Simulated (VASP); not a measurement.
These are PBE GGA, VASP's PBE PAW potentials (set 64) (plane waves; VASP) values and carry that method's errors.

VASP input:

INCAR:
```
SYSTEM=Ga33As32
PREC=Normal; ENCUT=400; LREAL=Auto
LASPH=T; ISYM=0; NELECT=262.0
EDIFF=1E-5; NELM=100; NELMIN=4
ALGO=Fast; LMAXMIX=4
ISMEAR=0; SIGMA=0.05
GGA=PE
IBRION=2; NSW=60; ISIF=2
EDIFFG=-0.03
LWAVE=T; LCHARG=F
```

File POSCAR:
```
Ga33As32
1
   11.5222104216     0.0000000000     0.0000000000
    0.0000000000    11.5222104216    -0.0000000000
   -0.0000000000    -0.0000000000    11.5222104216
Ga As
33 32
Direct
  0.5000000000   0.0000000000   0.0000000000
  0.7500000000   0.2500000000   0.0000000000
  0.7500000000   0.0000000000   0.2500000000
  0.0000000000   0.0000000000   0.0000000000
  0.2500000000   0.2500000000   0.0000000000
  0.5000000000   0.5000000000   0.0000000000
  0.7500000000   0.7500000000   0.0000000000
  0.2500000000   0.0000000000   0.2500000000
  0.4978500000   0.2461890000   0.2537800000
  0.7500000000   0.5000000000   0.2500000000
  0.5000000000   0.0000000000   0.5000000000
  0.7500000000   0.2500000000   0.5000000000
  0.7500000000   0.0000000000   0.7500000000
  0.0000000000   0.5000000000   0.0000000000
  0.2500000000   0.7500000000   0.0000000000
  0.0000000000   0.2500000000   0.2500000000
  0.2472500000   0.5019850000   0.2510400000
  0.5000000000   0.7500000000   0.2500000000
  0.0000000000   0.0000000000   0.5000000000
  0.2535140000   0.2492940000   0.5004610000
  0.4995300000   0.4975620000   0.5034130000
  0.7500000000   0.7500000000   0.5000000000
  0.2500000000   0.0000000000   0.7500000000
  0.5000000000   0.2500000000   0.7500000000
  0.7500000000   0.5000000000   0.7500000000
  0.0000000000   0.7500000000   0.2500000000
  0.0000000000   0.5000000000   0.5000000000
  0.2500000000   0.7500000000   0.5000000000
  0.0000000000   0.2500000000   0.7500000000
  0.2500000000   0.5000000000   0.7500000000
  0.5000000000   0.7500000000   0.7500000000
  0.0000000000   0.7500000000   0.7500000000
  0.3760840000   0.3774530000   0.3753870000
  0.6250000000   0.1250000000   0.1250000000
  0.8750000000   0.3750000000   0.1250000000
  0.8750000000   0.1250000000   0.3750000000
  0.1250000000   0.1250000000   0.1250000000
  0.3740060000   0.3735440000   0.1251170000
  0.6250000000   0.6250000000   0.1250000000
  0.8750000000   0.8750000000   0.1250000000
  0.3712470000   0.1208580000   0.3719240000
  0.6254130000   0.3791350000   0.3785160000
  0.8750000000   0.6250000000   0.3750000000
  0.6250000000   0.1250000000   0.6250000000
  0.8750000000   0.3750000000   0.6250000000
  0.8750000000   0.1250000000   0.8750000000
  0.1250000000   0.6250000000   0.1250000000
  0.3750000000   0.8750000000   0.1250000000
  0.1260410000   0.3729240000   0.3765470000
  0.3759360000   0.6266890000   0.3753570000
  0.6250000000   0.8750000000   0.3750000000
  0.1250000000   0.1250000000   0.6250000000
  0.3760740000   0.3791450000   0.6264650000
  0.6250000000   0.6250000000   0.6250000000
  0.8750000000   0.8750000000   0.6250000000
  0.3750000000   0.1250000000   0.8750000000
  0.6250000000   0.3750000000   0.8750000000
  0.8750000000   0.6250000000   0.8750000000
  0.1250000000   0.8750000000   0.3750000000
  0.1250000000   0.6250000000   0.6250000000
  0.3750000000   0.8750000000   0.6250000000
  0.1250000000   0.3750000000   0.8750000000
  0.3750000000   0.6250000000   0.8750000000
  0.6250000000   0.8750000000   0.8750000000
  0.1250000000   0.8750000000   0.8750000000
```

File KPOINTS:
```
Regular mesh
0
Gamma
 1 1 1
0 0 0
```

POTCAR, in this order: Ga As (PBE.64 set). Program: vasp_gam.

The run wrote:

**OSZICAR**
```
...
   2 F= -.25146415E+03 E0= -.25142574E+03  d E =-.380399E+00
       N       E                     dE             d eps       ncg     rms          rms(c)
DAV:   1    -0.251502679752E+03   -0.38535E-01   -0.13685E+00   376   0.212E+00    0.570E-01
RMM:   2    -0.251511280543E+03   -0.86008E-02   -0.11739E-01   328   0.575E-01    0.210E-01
RMM:   3    -0.251512526438E+03   -0.12459E-02   -0.17288E-02   344   0.221E-01    0.947E-02
RMM:   4    -0.251512569657E+03   -0.43219E-04   -0.24579E-03   339   0.841E-02    0.341E-02
RMM:   5    -0.251512615770E+03   -0.46113E-04   -0.54183E-04   344   0.377E-02    0.185E-02
RMM:   6    -0.251512620471E+03   -0.47005E-05   -0.89679E-05   291   0.162E-02
   3 F= -.25151262E+03 E0= -.25147415E+03  d E =-.428866E+00
       N       E                     dE             d eps       ncg     rms          rms(c)
DAV:   1    -0.251601662869E+03   -0.89047E-01   -0.34483E+00   336   0.324E+00    0.633E-01
RMM:   2    -0.251618955000E+03   -0.17292E-01   -0.20999E-01   328   0.744E-01    0.197E-01
RMM:   3    -0.251622536038E+03   -0.35810E-02   -0.37400E-02   347   0.309E-01    0.128E-01
RMM:   4    -0.251622605868E+03   -0.69830E-04   -0.45003E-03   338   0.116E-01    0.604E-02
RMM:   5    -0.251622662195E+03   -0.56327E-04   -0.10826E-03   341   0.563E-02    0.218E-02
RMM:   6    -0.251622673380E+03   -0.11184E-04   -0.22940E-04   333   0.245E-02    0.927E-03
RMM:   7    -0.251622676258E+03   -0.28781E-05   -0.46095E-05   228   0.120E-02
   4 F= -.25162268E+03 E0= -.25158414E+03  d E =-.110056E+00
       N       E                     dE             d eps       ncg     rms          rms(c)
DAV:   1    -0.251644629536E+03   -0.21956E-01   -0.55571E+00   336   0.403E+00    0.790E-01
RMM:   2    -0.251672552749E+03   -0.27923E-01   -0.33751E-01   328   0.941E-01    0.244E-01
RMM:   3    -0.251678323521E+03   -0.57708E-02   -0.59143E-02   349   0.390E-01    0.169E-01
RMM:   4    -0.251678545245E+03   -0.22172E-03   -0.80837E-03   339   0.150E-01    0.855E-02
RMM:   5    -0.251678609112E+03   -0.63867E-04   -0.15841E-03   337   0.681E-02    0.284E-02
RMM:   6    -0.251678622078E+03   -0.12966E-04   -0.30711E-04   344   0.295E-02    0.117E-02
RMM:   7    -0.251678627516E+03   -0.54384E-05   -0.61615E-05   250   0.138E-02
   5 F= -.25167863E+03 E0= -.25164008E+03  d E =-.166007E+00
       N       E                     dE             d eps       ncg     rms          rms(c)
DAV:   1    -0.251709908900E+03   -0.31287E-01   -0.10322E+00   336   0.186E+00    0.377E-01
RMM:   2    -0.251714965818E+03   -0.50569E-02   -0.66422E-02   328   0.462E-01    0.130E-01
RMM:   3    -0.251715932206E+03   -0.96639E-03   -0.10970E-02   347   0.184E-01    0.726E-02
RMM:   4    -0.251715949685E+03   -0.17479E-04   -0.13247E-03   333   0.680E-02    0.305E-02
RMM:   5    -0.251715975827E+03   -0.26143E-04   -0.34794E-04   337   0.333E-02    0.117E-02
RMM:   6    -0.251715979368E+03   -0.35412E-05   -0.85176E-05   282   0.150E-02
   6 F= -.25171598E+03 E0= -.25167742E+03  d E =-.373519E-01
       N       E                     dE             d eps       ncg     rms          rms(c)
DAV:   1    -0.251719812182E+03   -0.38364E-02   -0.34920E-01   368   0.108E+00    0.221E-01
RMM:   2    -0.251721539270E+03   -0.17271E-02   -0.22537E-02   328   0.269E-01    0.749E-02
RMM:   3    -0.251721868132E+03   -0.32886E-03   -0.37118E-03   346   0.107E-01    0.416E-02
RMM:   4    -0.251721873731E+03   -0.55999E-05   -0.45466E-04   334   0.397E-02    0.174E-02
RMM:   5    -0.251721882494E+03   -0.87629E-05   -0.11768E-04   331   0.193E-02    0.678E-03
RMM:   6    -0.251721883411E+03   -0.91623E-06   -0.26205E-05   213   0.867E-03
   7 F= -.25172188E+03 E0= -.25168332E+03  d E =-.432559E-01
       N       E                     dE             d eps       ncg     rms          rms(c)
DAV:   1    -0.251729405731E+03   -0.75232E-02   -0.35982E-01   344   0.112E+00    0.193E-01
RMM:   2    -0.251730953601E+03   -0.15479E-02   -0.19271E-02   328   0.251E-01    0.639E-02
RMM:   3    -0.251731298779E+03   -0.34518E-03   -0.34615E-03   351   0.104E-01    0.408E-02
RMM:   4    -0.251731309728E+03   -0.10949E-04   -0.44235E-04   333   0.394E-02    0.165E-02
RMM:   5    -0.251731318068E+03   -0.83394E-05   -0.10367E-04   314   0.186E-02    0.663E-03
RMM:   6    -0.251731318745E+03   -0.67729E-06   -0.22879E-05   220   0.831E-03
   8 F= -.25173132E+03 E0= -.25169276E+03  d E =-.943533E-02
       N       E                     dE             d eps       ncg     rms          rms(c)
DAV:   1    -0.251732624279E+03   -0.13062E-02   -0.13083E-01   368   0.673E-01    0.117E-01
RMM:   2    -0.251733192457E+03   -0.56818E-03   -0.70482E-03   328   0.152E-01    0.387E-02
RMM:   3    -0.251733318938E+03   -0.12648E-03   -0.12719E-03   351   0.629E-02    0.246E-02
RMM:   4    -0.251733322884E+03   -0.39462E-05   -0.16379E-04   331   0.240E-02    0.993E-03
RMM:   5    -0.251733325660E+03   -0.27761E-05   -0.37249E-05   234   0.113E-02
   9 F= -.25173333E+03 E0= -.25169476E+03  d E =-.114422E-01
       N       E                     dE             d eps       ncg     rms          rms(c)
DAV:   1    -0.251736802615E+03   -0.34797E-02   -0.23428E-01   336   0.895E-01    0.156E-01
RMM:   2    -0.251737973319E+03   -0.11707E-02   -0.14386E-02   328   0.215E-01    0.513E-02
RMM:   3    -0.251738232605E+03   -0.25929E-03   -0.25862E-03   347   0.888E-02    0.334E-02
RMM:   4    -0.251738241477E+03   -0.88716E-05   -0.33289E-04   335   0.339E-02    0.138E-02
RMM:   5    -0.251738247509E+03   -0.60323E-05   -0.84221E-05   283   0.165E-02
  10 F= -.25173825E+03 E0= -.25169969E+03  d E =-.492185E-02
       N       E                     dE             d eps       ncg     rms          rms(c)
DAV:   1    -0.251738571639E+03   -0.33016E-03   -0.45586E-02   360   0.395E-01    0.689E-02
RMM:   2    -0.251738810613E+03   -0.23897E-03   -0.28871E-03   328   0.965E-02    0.232E-02
RMM:   3    -0.251738863767E+03   -0.53154E-04   -0.52439E-04   348   0.401E-02    0.155E-02
RMM:   4    -0.251738865421E+03   -0.16532E-05   -0.68139E-05   262   0.154E-02
  11 F= -.25173887E+03 E0= -.25170031E+03  d E =-.553976E-02
       N       E                     dE             d eps       ncg     rms          rms(c)
DAV:   1    -0.251739891011E+03   -0.10272E-02   -0.12904E-01   328   0.657E-01    0.112E-01
RMM:   2    -0.251740524785E+03   -0.63377E-03   -0.75278E-03   328   0.153E-01    0.350E-02
RMM:   3    -0.251740663158E+03   -0.13837E-03   -0.13412E-03   348   0.634E-02    0.236E-02
RMM:   4    -0.251740669303E+03   -0.61456E-05   -0.17473E-04   330   0.243E-02    0.107E-02
RMM:   5    -0.251740671720E+03   -0.24169E-05   -0.39915E-05   231   0.116E-02
  12 F= -.25174067E+03 E0= -.25170211E+03  d E =-.180630E-02
       N       E                     dE             d eps       ncg     rms          rms(c)
DAV:   1    -0.251740717101E+03   -0.47798E-04   -0.44357E-03   384   0.122E-01    0.210E-02
RMM:   2    -0.251740741187E+03   -0.24086E-04   -0.27910E-04   328   0.296E-02    0.686E-03
RMM:   3    -0.251740746232E+03   -0.50456E-05   -0.48784E-05   230   0.124E-02    0.481E-03
RMM:   4    -0.251740746525E+03   -0.29329E-06   -0.71616E-06   179   0.483E-03
  13 F= -.25174075E+03 E0= -.25170219E+03  d E =-.188110E-02
       N       E                     dE             d eps       ncg     rms          rms(c)
DAV:   1    -0.251741213032E+03   -0.46680E-03   -0.36610E-02   328   0.359E-01    0.704E-02
RMM:   2    -0.251741395385E+03   -0.18235E-03   -0.24719E-03   328   0.897E-02    0.230E-02
RMM:   3    -0.251741436714E+03   -0.41329E-04   -0.44389E-04   355   0.367E-02    0.142E-02
RMM:   4    -0.251741436671E+03    0.42357E-07   -0.48127E-05   240   0.134E-02
  14 F= -.25174144E+03 E0= -.25170287E+03  d E =-.690146E-03
```

**OUTCAR**
```
------------------------ aborting loop because EDIFF is reached ----------------------------------------
  FORCE on cell =-STRESS in cart. coord.  units (eV):
  Direction    XX          YY          ZZ          XY          YZ          ZX
  --------------------------------------------------------------------------------------
  Total       51.8333628     51.7886235     51.8023768      0.0971598     -0.0070272      0.0756429
  in kB       54.2890900     54.2422310     54.2566359      0.1017630     -0.0073601      0.0792267
  external PRESSURE =      54.2626523 kB  Pullay stress =       0.0000000 kB
  volume of cell :     1529.70
      direct lattice vectors                 reciprocal lattice vectors
    11.522210422  0.000000000  0.000000000     0.086788903  0.000000000  0.000000000
     0.000000000 11.522210422  0.000000000     0.000000000  0.086788903  0.000000000
     0.000000000  0.000000000 11.522210422     0.000000000  0.000000000  0.086788903
  FREE ENERGIE OF THE ION-ELECTRON SYSTEM (eV)
  ---------------------------------------------------
  free  energy   TOTEN  =      -251.7414366714 eV

  energy  without entropy=     -251.6643067569  energy(sigma->0) =     -251.70287171

 reached required accuracy - stopping structural energy minimisation
```
(Selected blocks of OUTCAR.)

CONTCAR:
```
Ga33As32
   1.00000000000000
    11.5222104216000005    0.0000000000000000    0.0000000000000000
     0.0000000000000000   11.5222104216000005    0.0000000000000000
     0.0000000000000000    0.0000000000000000   11.5222104216000005
  Ga              As
    33    32
Direct
     0.4997095099325353    0.9976824863536889    0.9978289936500540
     0.7524122408214979    0.2502858488906494    0.9978355291259382
     0.7523281070006703    0.9976426388673761    0.2504263601699329
     0.9995828437404968    0.9997853485405531    0.9997532995843308
     0.2489067566087891    0.2488253617487597    0.9993065350705773
     0.5009662410938381    0.5007944536444204    0.9992811183683697
     0.7500914910469165    0.7500863020404307    0.9999478315666358
     0.2486300455227995    0.9986591490373986    0.2488836310269765
     0.5090420804943552    0.2404415451192961    0.2414333532513903
     0.7509979571006953    0.5010341804471417    0.2490793070545613
     0.5010843692565655    0.9983515427663054    0.5012722601727165
     0.7511200821185787    0.2488222097505024    0.5014387902225472
     0.7498762772416142    0.9999353771275619    0.7500833780662297
     0.9975167118562610    0.4996533174635789    0.9976899121654379
     0.2503532576472032    0.7523349952012498    0.9976664751929439
     0.9989013911159741    0.2486537628882176    0.2491098728509648
     0.2400370309155319    0.5095965378758787    0.2406378864076848
     0.5011314570910380    0.7509746014236005    0.2490168337778917
     0.9977847888475210    0.9977481470797243    0.4998126096260444
     0.2411656826559734    0.2408519657662572    0.5094924101472352
     0.5097702473445668    0.5099406237136981    0.5103197974175124
     0.7525758750434864    0.7524619040581089    0.4997509040891387
     0.2502607152393014    0.9976144927413927    0.7525033499280476
     0.5013062872239931    0.2487540316984583    0.7516001681630678
     0.7524129501708641    0.4996749884223679    0.7525568776673297
     0.9974442788241569    0.7523737513175358    0.2504210802321314
     0.9987499556590420    0.5009659731683840    0.5014039995967715
     0.2487173599935612    0.7511948786405249    0.5014179147024233
     0.9977118198921977    0.2502495244486422    0.7524676415608442
     0.2486738903039386    0.5011364927807217    0.7515404743627027
     0.4996637943659951    0.7524048261494334    0.7526530466416548
     0.9997780997100355    0.7501921602340909    0.7502364466263549
     0.3752983953082406    0.3763099217249700    0.3755309501376572
     0.6316994022623105    0.1182639472587128    0.1185090236039024
     0.8750120595219303    0.3749513799700686    0.1246773449533569
     0.8749211524038426    0.1243919123101862    0.3751671960480202
     0.1244498104849076    0.1244077913446098    0.1246255089079070
     0.3749012898100639    0.3748888536952647    0.1244211530550504
     0.6253703575531651    0.6253091410178923    0.1246815681205424
     0.8748947356183899    0.8749955516358956    0.1243403066848013
     0.3748952151153997    0.1236081637554954    0.3752471077244625
     0.6260003651204606    0.3750666133869919    0.3753323062067974
     0.8749673172213822    0.6254408561353541    0.3751262416701530
     0.6251614848377683    0.1245437625220085    0.6253760481392528
     0.8749597491466712    0.3749181005739670    0.6258061327478988
     0.8748525331103781    0.1242877772080586    0.8749471677497728
     0.1178682521182464    0.6319731389482018    0.1181695525809211
     0.3749999574995177    0.8749378260634898    0.1246007773143657
     0.1239396069373148    0.3749001787221953    0.3752512774411422
     0.3749065305455346    0.6261208895853539    0.3752123996910871
     0.6255988363620203    0.8748581538649111    0.3750494433294445
     0.1184217139863919    0.1183774558040488    0.6318409213428431
     0.3751729042893758    0.3751316329286840    0.6265736357667847
     0.6321614993848523    0.6322081079611925    0.6322997910766825
     0.8749995735579942    0.8751262385464825    0.6258132284761725
     0.3749638885142007    0.1244311713638801    0.8751752955603652
     0.6255953239218093    0.3749900873152960    0.8752078511799052
     0.8749689067311880    0.6257393585296113    0.8750649657059595
     0.1243858135013241    0.8749277269298517    0.3750925675790730
     0.1245394767460493    0.6253352674131214    0.6255688333981966
     0.3749122684936285    0.8749038239965301    0.6257928165807699
     0.1244420058139247    0.3749063567392477    0.8752247161690485
     0.3750092771107852    0.6253960317329575    0.8752180036072538
     0.6257296264268326    0.8750463690519877    0.8751110867198603
     0.1242420746641139    0.8749609925575309    0.8750836922441231
```

The cell is charged, with a uniform compensating background, so its total energy and pressure depend on the arbitrary zero of the potential and can't be used uncorrected. The supercell is sampled at Γ alone, which is coarse: total energies, pressure and levels can be off, energies of defects by several tenths of an eV.

The cell is a supercell with a defect, built from GaAs (zinc blende): Ga_i, charge -3. Interstitial Ga is a donor in GaAs, so this isn't a bound charge state: the added electrons go into conduction-band levels, the highest of them spread over three nearly degenerate, partly filled ones. The run is not spin-polarised, so no state with unpaired spins was tried.
